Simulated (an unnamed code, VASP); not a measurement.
# SrO in two plane-wave programs, part 2 of 3

Wanted: the spread between two codes on one cell, functional and k mesh. The cell is taken from a series of runs on this material, whose earlier steps may have relaxed, scaled, displaced or heated it; both programs get it as it stands.

VASP 6.6.1 and the unnamed code.

So far: Set-up; VASP: zone-centre phonons, PBEsol.

## 2. VASP: zone-centre phonons, PBEsol (continued)

Level of this step: PBEsol; plane waves and PAW (O, Sr_sv) (VASP).

Parts of OUTCAR (step 2):

```text
ion  position               nearest neighbor table
   1  0.500  0.500  0.229-   4 2.44   3 2.50   3 2.50   3 2.50   3 2.50
   2  0.000  0.000  0.309-   3 2.44   4 2.50   4 2.50   4 2.50   4 2.50
   3  0.000  0.000  0.225-   2 2.44   1 2.50   1 2.50   1 2.50   1 2.50   4 3.57   4 3.57   4 3.57
                             4 3.57
   4  0.500  0.500  0.313-   1 2.44   2 2.50   2 2.50   2 2.50   2 2.50   3 3.57   3 3.57   3 3.57
                             3 3.57

  LATTYP: Found a simple tetragonal cell.
 ALAT       =     3.5351396808
 C/A-ratio  =     8.1920302945

 Subroutine GETGRP returns: Found 16 space group operations
 (whereof  8 operations were pure point group operations)

The static configuration has the point symmetry C_4v.
 The point group associated with its full space group is D_4h.

 Found     15 irreducible k-points:

   k-points           NKPTS =     15   k-points in BZ     NKDIM =     15   number of bands    NBANDS=     22

   dimension x,y,z NGX =    28 NGY =   28 NGZ =  240
   dimension x,y,z NGXF=    56 NGYF=   56 NGZF=  480

   ENCUT  =  600.0 eV  44.10 Ry    6.64 a.u.   7.06  7.06 57.84*2*pi/ulx,y,z

   NELECT =      32.0000    total number of electrons

 k-points in reciprocal lattice and weights: Automatic mesh
   0.00000000  0.00000000  0.00000000       0.016
   0.12500000  0.00000000  0.00000000       0.062
   0.25000000  0.00000000  0.00000000       0.062
   0.37500000  0.00000000  0.00000000       0.062
   0.50000000  0.00000000  0.00000000       0.031
   0.12500000  0.12500000  0.00000000       0.062
   0.25000000  0.12500000  0.00000000       0.125
   0.37500000  0.12500000  0.00000000       0.125
   0.50000000  0.12500000  0.00000000       0.062
[...]
0.50000000  0.37500000  0.00000000       0.062
   0.50000000  0.50000000  0.00000000       0.016

 average (electrostatic) potential at core
       1 -74.7056       2 -74.7056       3 -40.3827       4 -40.3827

  Total        0.3281494      0.3281494      0.1324955      0.0000000      0.0000000      0.0000000
  in kB        1.4526833      1.4526833      0.5865439      0.0000000      0.0000000      0.0000000
  external PRESSURE =       1.1639702 kB  Pullay stress =       0.0000000 kB

  energy-cutoff  :      600.00
  volume of cell :      361.92
      direct lattice vectors                 reciprocal lattice vectors
     2.499721241  2.499721241  0.000000000     0.200022303  0.200022303  0.000000000
    -2.499721241  2.499721241  0.000000000    -0.200022303  0.200022303  0.000000000
     0.000000000  0.000000000 28.959971360     0.000000000  0.000000000  0.034530421

 POSITION                                       TOTAL-FORCE (eV/Angst)
 -----------------------------------------------------------------------------------
      0.00000      2.49972      6.62686        -0.000000     -0.000000     -0.029530
      0.00000      0.00000      8.95314         0.000000      0.000000      0.029530
      0.00000      0.00000      6.51739        -0.000000     -0.000000     -0.054777
      0.00000      2.49972      9.06261         0.000000      0.000000      0.054777
 -----------------------------------------------------------------------------------
    total drift:                               -0.000000      0.000000     -0.000005

 Eigenvectors and eigenvalues of the dynamical matrix
 ----------------------------------------------------

   1 f  =   12.226066 THz    76.818638 2PiTHz  407.817662 cm-1    50.562923 meV
             X         Y         Z           dx          dy          dz
      0.000000  2.499721  6.626861     0.000000   -0.000000    0.650194
      0.000000  0.000000  8.953139     0.000000   -0.000000    0.650194
      0.000000  0.000000  6.517389    -0.000000   -0.000000   -0.277936
      0.000000  2.499721  9.062611    -0.000000    0.000000   -0.277936

   2 f  =    9.338837 THz    58.677646 2PiTHz  311.510088 cm-1    38.622311 meV
             X         Y         Z           dx          dy          dz
      0.000000  2.499721  6.626861    -0.000000   -0.000000    0.701359
      0.000000  0.000000  8.953139     0.000000    0.000000   -0.701359
      0.000000  0.000000  6.517389     0.000000    0.000000   -0.089979
      0.000000  2.499721  9.062611    -0.000000   -0.000000    0.089979

   3 f  =    8.075136 THz    50.737577 2PiTHz  269.357549 cm-1    33.396065 meV
             X         Y         Z           dx          dy          dz
      0.000000  2.499721  6.626861    -0.676297    0.022310   -0.000000
      0.000000  0.000000  8.953139     0.676297   -0.022310    0.000000
      0.000000  0.000000  6.517389     0.205131   -0.006767   -0.000000
      0.000000  2.499721  9.062611    -0.205131    0.006767   -0.000000

   4 f  =    8.075136 THz    50.737577 2PiTHz  269.357549 cm-1    33.396065 meV
             X         Y         Z           dx          dy          dz
      0.000000  2.499721  6.626861     0.022310    0.676297    0.000000
      0.000000  0.000000  8.953139    -0.022310   -0.676297   -0.000000
      0.000000  0.000000  6.517389    -0.006767   -0.205131    0.000000
      0.000000  2.499721  9.062611     0.006767    0.205131    0.000000

   5 f  =    7.776657 THz    48.862176 2PiTHz  259.401352 cm-1    32.161654 meV
             X         Y         Z           dx          dy          dz
      0.000000  2.499721  6.626861     0.552715   -0.343018   -0.000000
      0.000000  0.000000  8.953139     0.552715   -0.343018    0.000000
      0.000000  0.000000  6.517389    -0.235536    0.146175   -0.000000
      0.000000  2.499721  9.062611    -0.235536    0.146175    0.000000

   6 f  =    7.776657 THz    48.862176 2PiTHz  259.401352 cm-1    32.161654 meV
             X         Y         Z           dx          dy          dz
      0.000000  2.499721  6.626861    -0.343018   -0.552715    0.000000
      0.000000  0.000000  8.953139    -0.343018   -0.552715   -0.000000
      0.000000  0.000000  6.517389     0.146175    0.235536    0.000000
      0.000000  2.499721  9.062611     0.146175    0.235536    0.000000

   7 f  =    5.390655 THz    33.870486 2PiTHz  179.812907 cm-1    22.293949 meV
             X         Y         Z           dx          dy          dz
      0.000000  2.499721  6.626861     0.000000   -0.000000    0.089979
      0.000000  0.000000  8.953139     0.000000   -0.000000   -0.089979
      0.000000  0.000000  6.517389    -0.000000    0.000000    0.701359
      0.000000  2.499721  9.062611     0.000000   -0.000000   -0.701359

   8 f  =    3.247456 THz    20.404365 2PiTHz  108.323459 cm-1    13.430391 meV
             X         Y         Z           dx          dy          dz
      0.000000  2.499721  6.626861     0.096452   -0.181167    0.000000
      0.000000  0.000000  8.953139    -0.096452    0.181167    0.000000
      0.000000  0.000000  6.517389     0.317993   -0.597290    0.000000
      0.000000  2.499721  9.062611    -0.317993    0.597290    0.000000

   9 f  =    3.247456 THz    20.404365 2PiTHz  108.323459 cm-1    13.430391 meV
             X         Y         Z           dx          dy          dz
      0.000000  2.499721  6.626861     0.181167    0.096452   -0.000000
      0.000000  0.000000  8.953139    -0.181167   -0.096452   -0.000000
      0.000000  0.000000  6.517389     0.597290    0.317993   -0.000000
      0.000000  2.499721  9.062611    -0.597290   -0.317993   -0.000000

  10 f/i=    0.001460 THz     0.009175 2PiTHz    0.048707 cm-1     0.006039 meV
             X         Y         Z           dx          dy          dz
      0.000000  2.499721  6.626861    -0.000000   -0.000000   -0.277936
      0.000000  0.000000  8.953139    -0.000000   -0.000000   -0.277936
      0.000000  0.000000  6.517389    -0.000000   -0.000000   -0.650194
      0.000000  2.499721  9.062611    -0.000000   -0.000000   -0.650194

  11 f/i=    0.007767 THz     0.048801 2PiTHz    0.259075 cm-1     0.032121 meV
             X         Y         Z           dx          dy          dz
      0.000000  2.499721  6.626861     0.088929    0.262557   -0.000000
      0.000000  0.000000  8.953139     0.088929    0.262557   -0.000000
      0.000000  0.000000  6.517389     0.208684    0.616122   -0.000000
      0.000000  2.499721  9.062611     0.208684    0.616122   -0.000000

  12 f/i=    0.007767 THz     0.048801 2PiTHz    0.259075 cm-1     0.032121 meV
             X         Y         Z           dx          dy          dz
      0.000000  2.499721  6.626861     0.262557   -0.088929   -0.000000
      0.000000  0.000000  8.953139     0.262557   -0.088929   -0.000000
      0.000000  0.000000  6.517389     0.616122   -0.208684   -0.000000
      0.000000  2.499721  9.062611     0.616122   -0.208684   -0.000000

 ELASTIC MODULI CONTR FROM IONIC RELAXATION (kBar)
 Direction    XX          YY          ZZ          XY          YZ          ZX
 --------------------------------------------------------------------------------
 XX         -19.5038    -19.5038    -57.5926      0.0000      0.0000     -0.0000
 YY         -19.5038    -19.5038    -57.5926      0.0000      0.0000     -0.0000
 ZZ         -57.5926    -57.5926   -190.3135      0.0000      0.0000     -0.0000
 XY           0.0000      0.0000      0.0000      0.0000      0.0000      0.0000
 YZ           0.0000      0.0000      0.0000      0.0000    -62.3458     -0.0000
 ZX          -0.0000     -0.0000     -0.0000      0.0000     -0.0000    -64.7553
 --------------------------------------------------------------------------------
```

(Continued in part 3 of 3.)

[Lines on the potential files, build, host, timing and source positions are cut from VASP's logs without a mark.]

[Logs are printed without paths, hosts, clocks, repeated set-up lines and the standing remarks that a program may print on its own settings, such as how far it seeks lower states.]

[Hosts, paths, dates, database ids (printed as entryN), source tags and the programs' standing remarks are cut or masked in the printed files.]

[VASP runs that did not converge can be left out without a line of their own.]
